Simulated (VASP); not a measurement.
# ThAs (P-6m2) in VASP: a series of runs, part 2 of 2

VASP 6.6.1.

## (4) Relaxation of shape and atoms at fixed volume, PBEsol

INCAR

```
ALGO = Normal ; EDIFF = 1E-6
EDIFFG = -0.01 ; ENCUT = 600
GGA = PS ; IBRION = 2
ISIF = 4 ; ISMEAR = 0
LASPH = T ; LCHARG = F
LREAL = F ; LWAVE = F
NELM = 100 ; NSW = 60
PREC = Accurate ; SIGMA = 0.05
```

KPOINTS

```
k-points
0
Gamma
  10 10 8
```

POSCAR

```
ThAs
1.0
    3.9231754957      0.0000000000      0.0000000000
   -1.9615877478      3.3975696428      0.0000000000
    0.0000000000      0.0000000000      3.8146480273
Th As
1 1
Direct
    0.0000000000      0.0000000000      0.0000000000
    0.6666666667      0.3333333333      0.5000000000
```

On the command line:

```
$ cat potpaw_PBE.64/Th/POTCAR potpaw_PBE.64/As/POTCAR > POTCAR
$ mpirun -np 1 vasp_std > vasp.out
```

It took 41 s on 1 thread of Intel Xeon 6975P-C (Granite Rapids), shared host; peak memory 0.24 GiB.

It converged, with:

| Quantity | Value |
| --- | --- |
| Free energy | -15.4523 eV |
| Energy gained by relaxing | 0.2 meV/atom |
| Ionic steps | 3 |
| Pressure after relaxing | 4.4 GPa |
| Band gap on the k mesh | none (metal or under the smearing width) |

The path:
```csv
step,energy change (eV),largest force (eV/Å),pressure (GPa),volume (Å³)
1,0.0000,0.0000,4.59,50.85
2,-0.0005,0.0000,4.46,50.85
3,-0.0005,0.0000,4.42,50.85
```

Final structure:
```
CELL_PARAMETERS angstrom
3.91396 0.00000 0.00000
-1.95698 3.38959 0.00000
0.00000 0.00000 3.83263
ATOMIC_POSITIONS crystal
Th 0.00000 0.00000 0.00000
As 0.66667 0.33333 0.50000
```

Levels at points of the mesh, in eV from the Fermi level:
```csv
k point,band 7,band 8,band 9,band 10,band 11,band 12
"(0.00, 0.00, 0.00)",-1.80,-1.71,-0.61,0.53,1.94,1.94
"(0.50, 0.00, 0.00)",-2.35,-1.27,-0.89,1.67,1.93,1.99
"(0.00, 0.00, 0.50)",-1.51,-1.51,0.97,0.97,1.02,1.89
"(0.50, 0.00, 0.50)",-2.76,-2.63,1.25,1.85,2.00,2.64
```

Caveat: the PAW data sets were made with another functional, which shifts forces and pressure a little; spin-orbit coupling is left out, which moves the levels of the heavy elements.

## (5) Single point, PBEsol

This run uses another cell than the first one, of 27.54 Å³/atom, 1.083 times its volume.

INCAR

```
  PREC = Accurate
  ENCUT = 520
  EDIFF = 1E-6
  ISMEAR = 0
  SIGMA = 0.05
  LREAL = F
  LASPH = T
  NELM = 100
  ALGO = Normal
  ISIF = 2
  LWAVE = F
  LCHARG = F
  GGA = PS
  NBANDS = 16
```

KPOINTS

```
Automatic mesh
0
Gamma
  10 10 8
```

POSCAR

```
ThAs
1.0
    4.0515820863      0.0000000000      0.0000000000
   -2.0257910431      3.5087730123      0.0000000000
    0.0000000000      0.0000000000      3.8747417820
Th As
1 1
Direct
    0.0000000000      0.0000000000      0.0000000000
    0.6666666667      0.3333333333      0.5000000000
```

On the command line:

```
$ cat potpaw_PBE.64/Th/POTCAR potpaw_PBE.64/As/POTCAR > POTCAR
$ mpirun -np 1 vasp_std > vasp.out
```

Run time: 28 s. Hardware: 1 thread of Intel Xeon 6975P-C (Granite Rapids), shared host; peak memory 0.23 GiB.

It converged, with:

```
Free energy            : -15.4630 eV
Pressure               : -3.1 GPa
Band gap on the k mesh : none (metal or under the smearing width)
```

Levels at points of the mesh, in eV from the Fermi level:
```csv
k point,band 7,band 8,band 9,band 10,band 11,band 12
"(0.00, 0.00, 0.00)",-1.85,-1.51,-0.64,0.41,1.71,1.71
"(0.50, 0.00, 0.00)",-2.09,-1.13,-1.03,1.45,1.71,1.88
"(0.00, 0.00, 0.50)",-1.58,-1.58,0.89,0.89,0.97,1.64
"(0.50, 0.00, 0.50)",-2.69,-2.59,0.95,1.66,1.77,2.30
```

Caveat: the PAW data sets were made with another functional, which shifts forces and pressure a little; spin-orbit coupling is left out, which moves the levels of the heavy elements.

## (6) Relaxation of shape and atoms at fixed volume, PBEsol

This run uses another cell than the first one, of 27.54 Å³/atom, 1.083 times its volume.

INCAR

```
ALGO = Normal
EDIFF = 1E-7
EDIFFG = -0.01
ENCUT = 600
GGA = PS
IBRION = 2
ISIF = 4
ISMEAR = 0
LASPH = T
LCHARG = F
LREAL = F
LWAVE = F
NELM = 100
NSW = 60
PREC = Accurate
SIGMA = 0.05
```

KPOINTS

```
k-points
0
Gamma
  10 10 8
```

POSCAR

```
ThAs
1.0
    4.0445625045      0.0000000000      0.0000000000
   -2.0222812522      3.5026938761      0.0000000000
    0.0000000000      0.0000000000      3.8882031488
Th As
1 1
Direct
    0.0000000000      0.0000000000      0.0000000000
    0.6666666667      0.3333333333      0.5000000000
```

Potentials or basis: VASP PAW PBE potentials, release 64 (Th, As).

On the command line:

```
$ cat potpaw_PBE.64/Th/POTCAR potpaw_PBE.64/As/POTCAR > POTCAR
$ mpirun -np 1 vasp_std > vasp.out
```

Run time: 45 s. Hardware: 1 thread of Intel Xeon 6975P-C (Granite Rapids), shared host; peak memory 0.24 GiB.

It converged, with:

| Item | Value |
| --- | --- |
| Free energy | -15.4631 eV |
| Energy gained by relaxing | 0.1 meV/atom |
| Ionic steps | 3 |
| Pressure after relaxing | -3.1 GPa |
| Band gap on the k mesh | none (metal or under the smearing width) |

Step by step:
| step | energy change (eV) | largest force (eV/Å) | pressure (GPa) | volume (Å³) |
| --- | --- | --- | --- | --- |
| 1 | 0.0000 | 0.0000 | -3.22 | 55.08 |
| 2 | -0.0002 | 0.0000 | -3.16 | 55.08 |
| 3 | -0.0002 | 0.0000 | -3.14 | 55.08 |

Final structure:
```
Th As
1.0
     4.05127    0.00000    0.00000
    -2.02563    3.50850    0.00000
     0.00000    0.00000    3.87534
Th As
1 1
Direct
  0.00000 0.00000 0.00000
  0.66667 0.33333 0.50000
```

Levels at points of the mesh, in eV from the Fermi level:
```csv
k point,band 7,band 8,band 9,band 10,band 11,band 12
"(0.00, 0.00, 0.00)",-1.85,-1.51,-0.64,0.41,1.71,1.71
"(0.50, 0.00, 0.00)",-2.09,-1.13,-1.03,1.46,1.71,1.88
"(0.00, 0.00, 0.50)",-1.58,-1.58,0.89,0.89,0.97,1.66
"(0.50, 0.00, 0.50)",-2.69,-2.58,0.95,1.66,1.77,2.31
```

Caveat: the PAW data sets were made with another functional, which shifts forces and pressure a little; spin-orbit coupling is left out, which moves the levels of the heavy elements.

## (7) The runs side by side

```csv
task,cell,cutoff (eV),gap on the mesh (eV),pressure (GPa)
single point,"strain e6 = +0.02, atoms carried along",520,none,0.3
single point,"P-6m2, 25.42 Å³/atom",520,none,4.4
relaxation of shape and atoms at fixed volume,relaxed at fixed volume,600,none,-3.1
single point,"P-6m2, 27.54 Å³/atom",520,none,-3.1
```

Alike in all rows: level PBEsol; potentials or basis VASP PAW PBE potentials, release 64 (Th, As); no spin polarisation; k mesh 10 × 10 × 8; smearing gaussian 0.05 eV.

Caveats: the PAW data sets were made with another functional, which shifts forces and pressure a little; spin-orbit coupling is left out, which moves the levels of the heavy elements.

Absolute energies hang on the potentials; compare differences alone.
